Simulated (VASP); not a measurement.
C (space group Cmme): computed properties

The numbers are results of r2SCAN meta-GGA, VASP's PBE PAW potentials (set 64) (plane waves; VASP 6.6.1), not measurements.

- space group = Cmme (67)
- cell = a = 2.459 Å, b = 4.257 Å, c = 7.041 Å, α = β = γ = 90.00°
- volume per atom = 9.21 Å^3/atom
- band gap = none expected: stacked graphene sheets are a semimetal (the 0.05 eV left between the bands on the sampled k-points comes from missing the exact crossing)
- density = 2.17 g/cm³

```
C
1.0
    1.22939    -2.12827     0.00000
    1.22939     2.12827     0.00000
    0.00000     0.00000     7.04123
C
4
Cartesian
  1.22939  -0.35469   5.32067
  1.22939   0.35469   1.72056
  1.22939  -1.77358   5.32067
  1.22939   1.77358   1.72056
```

The structure is a graphite-like stack of flat honeycomb layers. No dispersion correction was added, so the layer spacing, and with it the volume and density, is less certain than the in-plane lengths. It comes from a computed database's C entry (Cmme); how it stands against other phases isn't given here. It was relaxed first. Symmetry was kept, so distortions that lower it aren't found.
